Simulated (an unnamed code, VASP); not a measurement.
# TiClO (TiClO monolayer) in two plane-wave programs, part 2 of 3

Wanted: the spread between two codes on one cell, functional and k mesh. The cell is taken from a series of runs on this material, whose earlier steps may have relaxed, scaled, displaced or heated it; both programs get it as it stands.

VASP 6.6.1 and the unnamed code.

So far: The starting structure; the unnamed code: single point, PBEsol, DFT+U, pair 1.

## 3. VASP: single point, PBEsol, DFT+U, pair 1

Level of this step: PBEsol, DFT+U (Ti d 2.1 eV), spin-polarised from a ferromagnetic start; plane waves and PAW (Ti_sv, Cl, O) (VASP).

The same cell, functional, mesh and smearing now go to VASP, with its own data sets.

Lines of VASP's logs that name or quote its potential files are left out.

The input, INCAR:

```
SYSTEM = TiClO
PREC = Accurate
ENCUT = 520
EDIFF = 1E-06
NELM = 200
ISMEAR = -1
SIGMA = 0.04
LREAL = .FALSE.
ALGO = Normal
GGA = PS
NBANDS = 70
ISPIN = 2
MAGMOM = 0.67 0.67 0.67 0.67 0.01 0.01 0.01 0.01 -0.01 -0.01 -0.01 -0.01
LDAU = .TRUE.
LDAUTYPE = 2
LDAUL = 2 -1 -1
LDAUU = 2.1 0 0
LDAUJ = 0 0 0
LDAUPRINT = 1
LASPH = .TRUE.
LMAXMIX = 4
LORBIT = 11
LWAVE = .FALSE.
LCHARG = .FALSE.
ISIF = 2
GGA_COMPAT = .FALSE.
KPAR = 2
```

The input, POSCAR:

```
TiClO
1.0
    3.2786000000      0.0000000000      0.0000000000
    0.0000000000      7.5800000000      0.0000000000
    0.0000000000      0.0000000000     20.1392000000
Ti Cl O
4 4 4
Direct
    0.0000000000      0.2500000000      0.5486440000
    0.0000000000      0.7500000000      0.5486440000
    0.5000000000      0.0000000000      0.4513560000
    0.5000000000      0.5000000000      0.4513560000
    0.5000000000      0.2500000000      0.6275920000
    0.5000000000      0.7500000000      0.6275920000
    0.0000000000      0.0000000000      0.3724080000
    0.0000000000      0.5000000000      0.3724080000
    0.5000000000      0.2500000000      0.4740830000
    0.5000000000      0.7500000000      0.4740830000
    0.0000000000      0.0000000000      0.5259170000
    0.0000000000      0.5000000000      0.5259170000
```

The input, KPOINTS:

```
Automatic mesh
0
Gamma
8 4 1
0 0 0
```

Potentials, in the order of the species: Ti_sv, Cl and O (PBE family, release 64).

On the command line:

```
$ mpirun -np 2 vasp_std
```

Numbers of over 12 decimals in the logs are rounded to 6 here.

Log:

```text
[banner, memory and clock lines left out]
running    2 mpi-ranks, on    1 nodes
 distrk:  each k-point on    1 cores,    2 groups
 distr:  one band on    1 cores,    1 groups

 POSCAR found type information on POSCAR TiClO
 POSCAR found :  3 types and      12 ions
|                                                                             |
|               ----> ADVICE to this user running VASP <----                  |
|                                                                             |
|     You enforced a specific xc type in the INCAR file but a different       |
|     [... a line on the potential file left out ...]
|     I HOPE YOU KNOW WHAT YOU ARE DOING!                                     |
|                                                                             |

 LDA part: xc-table for (Slater+PW92), standard interpolation
 POSCAR, INCAR and KPOINTS ok, starting setup
 FFT: planning ... GRIDC
 FFT: planning ... GRID_SOFT
 FFT: planning ... GRID
 WAVECAR not read
 entering main loop
       N       E                     dE             d eps       ncg     rms          rms(c)
DAV:   1     0.122088133205E+04    0.12209E+04   -0.46957E+04  4784   0.128E+03
DAV:   2     0.864436468021E+02   -0.11344E+04   -0.10927E+04  5290   0.379E+02
DAV:   3    -0.848084208539E+02   -0.17125E+03   -0.16949E+03  5524   0.151E+02
DAV:   4    -0.100340458793E+03   -0.15532E+02   -0.15473E+02  6880   0.423E+01
DAV:   5    -0.101702637603E+03   -0.13622E+01   -0.13617E+01  6280   0.906E+00    0.341E+01
DAV:   6    -0.835023618127E+02    0.18200E+02   -0.80821E+01  6238   0.564E+01    0.129E+01
DAV:   7    -0.839130867609E+02   -0.41072E+00   -0.11939E+01  5592   0.173E+01    0.989E+00
DAV:   8    -0.837937426985E+02    0.11934E+00   -0.50264E+00  5178   0.709E+00    0.385E+00
DAV:   9    -0.840225610160E+02   -0.22882E+00   -0.42816E-01  5154   0.390E+00    0.275E+00
DAV:  10    -0.839967927414E+02    0.25768E-01   -0.15737E-01  5500   0.223E+00    0.135E+00
DAV:  11    -0.840530421429E+02   -0.56249E-01   -0.35082E-02  5680   0.984E-01    0.669E-01
DAV:  12    -0.841227902802E+02   -0.69748E-01   -0.17141E-02  5538   0.455E-01    0.476E-01
DAV:  13    -0.841704864089E+02   -0.47696E-01   -0.82522E-03  5114   0.349E-01    0.328E-01
DAV:  14    -0.842357755038E+02   -0.65289E-01   -0.10238E-02  5124   0.252E-01    0.233E-01
[...]
DAV:  23    -0.843755544528E+02   -0.80460E-04   -0.53734E-06  4236   0.504E-03    0.186E-03
DAV:  24    -0.843755941806E+02   -0.39728E-04   -0.21061E-06  4040   0.270E-03    0.140E-03
DAV:  25    -0.843756088003E+02   -0.14620E-04   -0.48034E-07  3484   0.196E-03    0.598E-04
DAV:  26    -0.843756174162E+02   -0.86159E-05   -0.39677E-07  3294   0.120E-03    0.351E-04
DAV:  27    -0.843756214356E+02   -0.40194E-05   -0.15196E-07  3176   0.769E-04    0.273E-04
DAV:  28    -0.843756228558E+02   -0.14202E-05   -0.64585E-08  3088   0.550E-04    0.141E-04
DAV:  29    -0.843756246658E+02   -0.18101E-05   -0.11646E-07  3124   0.491E-04    0.778E-05
DAV:  30    -0.843756250524E+02   -0.38659E-06   -0.34300E-08  3084   0.378E-04
   1 F= -.84375625E+02 E0= -.84375409E+02  d E =-.432336E-03  mag=     4.0000
```

Parts of OUTCAR (step 3):

```text
ion  position               nearest neighbor table
   1  0.000  0.250  0.549-  11 1.95  12 1.95   9 2.22   9 2.22   5 2.28   5 2.28
   2  0.000  0.750  0.549-  11 1.95  12 1.95  10 2.22  10 2.22   6 2.28   6 2.28
   3  0.500  0.000  0.451-   9 1.95  10 1.95  11 2.22  11 2.22   7 2.28   7 2.28
   4  0.500  0.500  0.451-   9 1.95  10 1.95  12 2.22  12 2.22   8 2.28   8 2.28
   5  0.500  0.250  0.628-   1 2.28   1 2.28
   6  0.500  0.750  0.628-   2 2.28   2 2.28
   7  0.000  0.000  0.372-   3 2.28   3 2.28
   8  0.000  0.500  0.372-   4 2.28   4 2.28
   9  0.500  0.250  0.474-   3 1.95   4 1.95   1 2.22   1 2.22
  10  0.500  0.750  0.474-   3 1.95   4 1.95   2 2.22   2 2.22
  11  0.000  0.000  0.526-   1 1.95   2 1.95   3 2.22   3 2.22
  12  0.000  0.500  0.526-   1 1.95   2 1.95   4 2.22   4 2.22

  LATTYP: Found a simple orthorhombic cell.
 ALAT       =     3.2786000000
 B/A-ratio  =     2.3119624230
 C/A-ratio  =     6.1426218508

 Subroutine GETGRP returns: Found  8 space group operations
 (whereof  4 operations were pure point group operations)

The static configuration has the point symmetry C_2v.
 The point group associated with its full space group is D_2h.

 Found     15 irreducible k-points:

   k-points           NKPTS =     15   k-points in BZ     NKDIM =     15   number of bands    NBANDS=     70

   dimension x,y,z NGX =    24 NGY =   56 NGZ =  150
   dimension x,y,z NGXF=    48 NGYF=  112 NGZF=  300

   ENCUT  =  520.0 eV  38.22 Ry    6.18 a.u.   6.10 14.09 37.45*2*pi/ulx,y,z

   NELECT =     100.0000    total number of electrons

 k-points in reciprocal lattice and weights: Automatic mesh
   0.00000000  0.00000000  0.00000000       0.031
   0.12500000  0.00000000  0.00000000       0.062
   0.25000000  0.00000000  0.00000000       0.062
   0.37500000  0.00000000  0.00000000       0.062
   0.50000000  0.00000000  0.00000000       0.031
   0.00000000  0.25000000  0.00000000       0.062
   0.12500000  0.25000000  0.00000000       0.125
   0.25000000  0.25000000  0.00000000       0.125
   0.37500000  0.25000000  0.00000000       0.125
[...]
0.37500000  0.50000000  0.00000000       0.062
   0.50000000  0.50000000  0.00000000       0.031

atom =   1  type =  1  l = 2

 onsite density matrix

spin component  1

  0.0726 -0.0000  0.0000  0.0000 -0.0000
 -0.0000  0.0937 -0.0000 -0.0000  0.0000
  0.0000 -0.0000  0.6942 -0.0000 -0.2649
  0.0000 -0.0000 -0.0000  0.1636  0.0000
 -0.0000  0.0000 -0.2649  0.0000  0.3624

spin component  2

  0.0632  0.0000  0.0000 -0.0000  0.0000
  0.0000  0.0775  0.0000  0.0000 -0.0000
  0.0000  0.0000  0.0660  0.0000  0.0627
 -0.0000  0.0000  0.0000  0.1473  0.0000
  0.0000 -0.0000  0.0627  0.0000  0.1576

 occupancies and eigenvectors

  o =  0.0342  v =  0.0000  0.0000  0.0000  0.0000  0.0000  0.0000 -0.0000  0.8915  0.0000 -0.4529      0.0000  0.0000  0.0000  0.0000  0.0000  0.0000  0.0000  0.0000  0.0000  0.0000
  o =  0.0632  v =  0.0000  0.0000  0.0000  0.0000  0.0000  1.0000  0.0000  0.0000  0.0000  0.0000      0.0000  0.0000  0.0000  0.0000  0.0000  0.0000  0.0000  0.0000  0.0000  0.0000
  o =  0.0726  v =  1.0000  0.0000  0.0000  0.0000  0.0000  0.0000  0.0000  0.0000  0.0000  0.0000      0.0000  0.0000  0.0000  0.0000  0.0000  0.0000  0.0000  0.0000  0.0000  0.0000
  o =  0.0775  v =  0.0000  0.0000  0.0000  0.0000  0.0000  0.0000 -1.0000 -0.0000  0.0000  0.0000      0.0000  0.0000  0.0000  0.0000  0.0000  0.0000  0.0000  0.0000  0.0000  0.0000
  o =  0.0937  v =  0.0000 -1.0000  0.0000  0.0000  0.0000  0.0000  0.0000  0.0000  0.0000  0.0000      0.0000  0.0000  0.0000  0.0000  0.0000  0.0000  0.0000  0.0000  0.0000  0.0000
  o =  0.1473  v =  0.0000  0.0000  0.0000  0.0000  0.0000  0.0000  0.0000 -0.0000 -1.0000 -0.0000      0.0000  0.0000  0.0000  0.0000  0.0000  0.0000  0.0000  0.0000  0.0000  0.0000
  o =  0.1636  v =  0.0000 -0.0000  0.0000 -1.0000 -0.0000  0.0000  0.0000  0.0000  0.0000  0.0000      0.0000  0.0000  0.0000  0.0000  0.0000  0.0000  0.0000  0.0000  0.0000  0.0000
  o =  0.1894  v =  0.0000  0.0000  0.0000  0.0000  0.0000  0.0000 -0.0000  0.4529  0.0000  0.8915      0.0000  0.0000  0.0000  0.0000  0.0000  0.0000  0.0000  0.0000  0.0000  0.0000
  o =  0.2157  v =  0.0000  0.0000  0.4844 -0.0000  0.8748  0.0000  0.0000  0.0000  0.0000  0.0000      0.0000  0.0000  0.0000  0.0000  0.0000  0.0000  0.0000  0.0000  0.0000  0.0000
  o =  0.8409  v =  0.0000  0.0000 -0.8748 -0.0000  0.4844  0.0000  0.0000  0.0000  0.0000  0.0000      0.0000  0.0000  0.0000  0.0000  0.0000  0.0000  0.0000  0.0000  0.0000  0.0000

atom =   2  type =  1  l = 2

 onsite density matrix

spin component  1

  0.0726  0.0000 -0.0000  0.0000 -0.0000
  0.0000  0.0937 -0.0000 -0.0000  0.0000
 -0.0000 -0.0000  0.6942 -0.0000 -0.2649
  0.0000 -0.0000 -0.0000  0.1636 -0.0000
[...]
o =  0.1894  v =  0.0000  0.0000  0.0000  0.0000  0.0000  0.0000  0.0000  0.4529  0.0000  0.8915      0.0000  0.0000  0.0000  0.0000  0.0000  0.0000  0.0000  0.0000  0.0000  0.0000
  o =  0.2157  v =  0.0000  0.0000  0.4844  0.0000  0.8748  0.0000  0.0000  0.0000  0.0000  0.0000      0.0000  0.0000  0.0000  0.0000  0.0000  0.0000  0.0000  0.0000  0.0000  0.0000
  o =  0.8409  v =  0.0000  0.0000 -0.8748 -0.0000  0.4844  0.0000  0.0000  0.0000  0.0000  0.0000      0.0000  0.0000  0.0000  0.0000  0.0000  0.0000  0.0000  0.0000  0.0000  0.0000

 average (electrostatic) potential at core
       1 -82.4134       2 -82.4134       3 -82.4134       4 -82.4134       5 -97.5782
       6 -97.5782       7 -97.5782       8 -97.5782       9 -77.0498      10 -77.0498
      11 -77.0498      12 -77.0498

 E-fermi :  -0.3274

 spin component 1
 k-point     1 :       0.0000    0.0000    0.0000
  band No.  band energies     occupation
    ...
     48      -3.9178      1.00000
     49      -1.8128      1.00000
     50      -1.7918      1.00000
     51      -1.7918      1.00000
     52      -1.5650      1.00000
     53      -0.1284      0.00687
     54       0.7405      0.00000
     55       1.2076      0.00000
     56       1.2076      0.00000
     57       1.2461      0.00000
    ...

 k-point     2 :       0.1250    0.0000    0.0000
  band No.  band energies     occupation
    ...
     48      -4.3162      1.00000
     49      -1.5454      1.00000
     50      -1.5179      1.00000
     51      -1.5179      1.00000
     52      -1.3218      1.00000
     53      -0.1267      0.00659
     54       0.6462      0.00000
     55       1.1076      0.00000
     56       1.1076      0.00000
     57       1.2082      0.00000
    ...

 k-point     3 :       0.2500    0.0000    0.0000
  band No.  band energies     occupation
    ...
     48      -4.5311      1.00000
     49      -1.0979      1.00000
     50      -1.0747      1.00000
     51      -1.0747      1.00000
     52      -0.9434      1.00000
     53      -0.0788      0.00200
     54       0.4397      0.00000
     55       0.8639      0.00000
     56       0.8639      0.00000
     57       1.1076      0.00000
    ...

 k-point     4 :       0.3750    0.0000    0.0000
  band No.  band energies     occupation
    ...
     48      -4.5189      1.00000
     49      -0.7608      0.99998
     50      -0.7424      0.99997
     51      -0.7424      0.99997
     52      -0.6702      0.99981
     53       0.0507      0.00008
     54       0.2632      0.00000
     55       0.5517      0.00000
     56       0.5517      0.00000
     57       0.8740      0.00000
    ...

 k-point     5 :       0.5000    0.0000    0.0000
  band No.  band energies     occupation
    ...
     48      -4.4707      1.00000
     49      -0.6063      0.99907
     50      -0.6063      0.99907
     51      -0.5909      0.99863
     52      -0.5909      0.99863
     53       0.1718      0.00000
     54       0.1718      0.00000
     55       0.3859      0.00000
     56       0.3859      0.00000
     57       0.8495      0.00000
    ...

 k-point     6 :       0.0000    0.2500    0.0000
  band No.  band energies     occupation
    ...
     48      -4.0807      1.00000
     49      -1.7884      1.00000
     50      -1.7691      1.00000
     51      -1.7270      1.00000
     52      -1.5864      1.00000
     53       0.1282      0.00001
     54       0.8090      0.00000
     55       1.0359      0.00000
     56       1.0848      0.00000
     57       1.1071      0.00000
    ...

  Total       15.2981735      3.8954040      9.8549650      0.0000000      0.0000000      0.0000000
  in kB       48.9722783     12.4699077     31.5475628      0.0000000      0.0000000      0.0000000
  external PRESSURE =      30.9965829 kB  Pullay stress =       0.0000000 kB

  energy-cutoff  :      520.00
  volume of cell :      500.50
      direct lattice vectors                 reciprocal lattice vectors
     3.278600000  0.000000000  0.000000000     0.305008235  0.000000000  0.000000000
     0.000000000  7.580000000  0.000000000     0.000000000  0.131926121  0.000000000
     0.000000000  0.000000000 20.139200000     0.000000000  0.000000000  0.049654405

 POSITION                                       TOTAL-FORCE (eV/Angst)
 -----------------------------------------------------------------------------------
      0.00000      1.89500     11.04925        -0.000000     -0.000000     -1.663075
      0.00000      5.68500     11.04925        -0.000000     -0.000000     -1.663075
      1.63930      0.00000      9.08995         0.000000      0.000000      1.663075
      1.63930      3.79000      9.08995         0.000000      0.000000      1.663075
      1.63930      1.89500     12.63920         0.000000      0.000000      1.700639
      1.63930      5.68500     12.63920        -0.000000      0.000000      1.700639
      0.00000      0.00000      7.50000         0.000000     -0.000000     -1.700639
      0.00000      3.79000      7.50000         0.000000     -0.000000     -1.700639
      1.63930      1.89500      9.54765         0.000000      0.000000      0.449893
      1.63930      5.68500      9.54765         0.000000      0.000000      0.449893
      0.00000      0.00000     10.59155         0.000000     -0.000000     -0.449893
      0.00000      3.79000     10.59155         0.000000      0.000000     -0.449893
 -----------------------------------------------------------------------------------
    total drift:                                0.000000      0.000000      0.000000

  FREE ENERGIE OF THE ION-ELECTRON SYSTEM (eV)
  ---------------------------------------------------
  free  energy   TOTEN  =       -84.3756250524 eV

  energy  without entropy=      -84.3751927164  energy(sigma->0) =      -84.37540888

 total charge
# of ion       s       p       d       tot
------------------------------------------
    1        2.187   6.208   1.872  10.268
    2        2.187   6.208   1.872  10.268
    3        2.187   6.208   1.872  10.268
    4        2.187   6.208   1.872  10.268
    5        1.592   3.575   0.000   5.168
    6        1.592   3.575   0.000   5.168
    7        1.592   3.575   0.000   5.168
    8        1.592   3.575   0.000   5.168
    9        1.558   3.507   0.000   5.065
   10        1.558   3.507   0.000   5.065
   11        1.558   3.507   0.000   5.065
   12        1.558   3.507   0.000   5.065
--------------------------------------------------
tot         21.351  53.160   7.489  82.000

 magnetization (x)
# of ion       s       p       d       tot
------------------------------------------
    1        0.008   0.007   0.870   0.885
    2        0.008   0.007   0.870   0.885
    3        0.008   0.007   0.870   0.885
    4        0.008   0.007   0.870   0.885
    5       -0.001  -0.002   0.000  -0.002
    6       -0.001  -0.002   0.000  -0.002
    7       -0.001  -0.002   0.000  -0.002
    8       -0.001  -0.002   0.000  -0.002
    9       -0.001  -0.012   0.000  -0.014
   10       -0.001  -0.012   0.000  -0.014
   11       -0.001  -0.012   0.000  -0.014
   12       -0.001  -0.012   0.000  -0.014
--------------------------------------------------
tot          0.026  -0.030   3.482   3.478

[... 6 further parts left out ...]
```

The magnetic state follows from one typed start and may not be the lowest.

## 4. Side by side

Known differences besides the potentials themselves: VASP starts from the moments at which the unnamed code ended; U acts on the PAW sphere in VASP and on atomic orbitals in the unnamed code, so only states and trends compare; the cutoff is 420 eV in the unnamed code and 520 eV in VASP; the unnamed code makes its cores anew for this functional, VASP keeps those of its PBE data sets; site moments are counted in spheres of each program's own size. Total energies have different zeros and are not compared.

The two programs side by side:

| quantity | unnamed code | VASP | difference |
| --- | --- | --- | --- |
| total moment (μB) | 4.00 | 4.00 | 0.00 |
| moment on Ti1 (μB) | 0.67 | 0.89 | -0.22 |
| moment on Ti2 (μB) | 0.67 | 0.89 | -0.22 |
| moment on Ti3 (μB) | 0.67 | 0.89 | -0.22 |
| moment on Ti4 (μB) | 0.67 | 0.89 | -0.22 |

Where the cell holds vacuum, a pressure given here is an average over it and none of the material.

## 5. The unnamed code: single point, PBEsol, DFT+U, pair 2

With cell and atoms fixed, the geometry can't cause a difference; cores, projectors, grids and the points listed under the comparison can.

The cell is taken from a series of runs on this material, whose earlier steps may have relaxed, scaled, displaced or heated it; both programs get it as it stands.

The input, input.yaml:

```yaml
crystal:
  lattice:
    - [3.2786, 0.0, 0.0]
    - [0.0, 7.58, 0.0]
    - [0.0, 0.0, 20.1392]
  atoms:
    - { symbol: Ti, position: [0.0, 0.25, 0.548644], spin: 1.0 }
    - { symbol: Ti, position: [0.0, 0.75, 0.548644], spin: -1.0 }
    - { symbol: Ti, position: [0.5, 0.0, 0.451356], spin: 1.0 }
    - { symbol: Ti, position: [0.5, 0.5, 0.451356], spin: -1.0 }
    - { symbol: Cl, position: [0.5, 0.25, 0.627592] }
    - { symbol: Cl, position: [0.5, 0.75, 0.627592] }
    - { symbol: O, position: [0.5, 0.25, 0.474083] }
    - { symbol: O, position: [0.5, 0.75, 0.474083] }
    - { symbol: O, position: [0.0, 0.0, 0.525917] }
    - { symbol: O, position: [0.0, 0.5, 0.525917] }
    - { symbol: Cl, position: [0.0, 0.0, 0.372408] }
    - { symbol: Cl, position: [0.0, 0.5, 0.372408] }
magnetization:
  spin_polarized: true
kpoints:
  mp_grid: { grid: [8, 4, 1] }
hamiltonian:
  xc: pbesol
  hubbard:
    sites:
      - { species: Ti, l: d, u_eff: 2.1 }
      - { site: 0, l: d, u_eff: 2.1, starting_ns: [{ spin: up, occupation_matrix: ti1_major }, { spin: down, occupation_matrix: ti1_minor }] }
      - { site: 1, l: d, u_eff: 2.1, starting_ns: [{ spin: up, occupation_matrix: ti1_minor }, { spin: down, occupation_matrix: ti1_major }] }
      - { site: 2, l: d, u_eff: 2.1, starting_ns: [{ spin: up, occupation_matrix: ti2_major }, { spin: down, occupation_matrix: ti2_minor }] }
      - { site: 3, l: d, u_eff: 2.1, starting_ns: [{ spin: up, occupation_matrix: ti2_minor }, { spin: down, occupation_matrix: ti2_major }] }
    projectors: ortho-atomic
    occupation_matrices:
      ti1_major:
        matrix:
          - [0.812, 0.0, 0.0, -0.302, 0.0]
          - [0.0, 0.225, 0.0, 0.0, 0.0]
          - [0.0, 0.0, 0.143, 0.0, 0.0]
          - [-0.302, 0.0, 0.0, 0.43, 0.0]
          - [0.0, 0.0, 0.0, 0.0, 0.127]
      ti1_minor:
        matrix:
          - [0.105, 0.0, 0.0, 0.065, 0.0]
          - [0.0, 0.206, 0.0, 0.0, 0.0]
          - [0.0, 0.0, 0.122, 0.0, 0.0]
          - [0.065, 0.0, 0.0, 0.201, 0.0]
          - [0.0, 0.0, 0.0, 0.0, 0.114]
      ti2_major:
        matrix:
          - [0.812, 0.0, 0.0, -0.302, 0.0]
          - [0.0, 0.225, 0.0, 0.0, 0.0]
          - [0.0, 0.0, 0.143, 0.0, 0.0]
          - [-0.302, 0.0, 0.0, 0.43, 0.0]
          - [0.0, 0.0, 0.0, 0.0, 0.127]
      ti2_minor:
        matrix:
          - [0.105, 0.0, 0.0, 0.065, 0.0]
          - [0.0, 0.206, 0.0, 0.0, 0.0]
          - [0.0, 0.0, 0.122, 0.0, 0.0]
          - [0.065, 0.0, 0.0, 0.201, 0.0]
          - [0.0, 0.0, 0.0, 0.0, 0.114]
scf:
  occupations: { method: fermi_dirac, width: 0.04 }
output:
  eigenvalues: true
```

On the command line:

```
$ dft run input.yaml --threads 4 --pin off --max-ram 8192MiB --backend cpu --events-out ev --progress --plain --runs-dir out
```

Log:

```text
[...]
Crystal: 12 atoms, lattice volume = 500.495 Å³
Basis set: ecut = 420 eV, 9829 PW (Γ)
Bands: 64, of which v1, the nominal top of the filled ones, is band 50 counted from 1 (49 counted from 0)
Symmetry: 4 space group operations
[...]
k-points: 15 of 32
[...]
Starting moments: Σ|m| = 4 μB on 4 of 12 sites
[...]
k-point 1 ↑: bands = [... 46 lower, -3.1380, -2.9506, -0.9859, -0.9356, 1.4079, 1.8046, 1.9802, 2.1396, ... 10 higher]
  k-point 2 ↑: bands = [... 46 lower, -3.1485, -3.0842, -0.9417, -0.9225, 1.7561, 1.7683, 1.9455, 2.0039, ... 10 higher]
  k-point 14 ↓: bands = [... 46 lower, -3.2595, -3.2595, 0.1743, 0.1743, 1.3738, 1.3738, 1.6481, 1.6481, ... 10 higher]
Occupation matrices written to <dir>
[key lines of the parts left out:]
SCF converged after 15 iterations
Magnetization: 0.0000 μB (50.0000 up, 50.0000 down)
Free energy (F): -16393.361288 eV
Fermi energy:    0.692631 eV
```

It took 14 s on 4 threads of Arm Neoverse V1, shared host; peak memory 1.7 GiB.

(Part 2 of 3 ends here.)

[Lines on the potential files, build, host, timing and source positions are cut from VASP's logs without a mark.]

[Logs are printed without paths, hosts, clocks, repeated set-up lines and the standing remarks that a program may print on its own settings, such as how far it seeks lower states.]

[Hosts, paths, dates, database ids (printed as entryN), source tags and the programs' standing remarks are cut or masked in the printed files.]

[VASP runs that did not converge can be left out without a line of their own.]
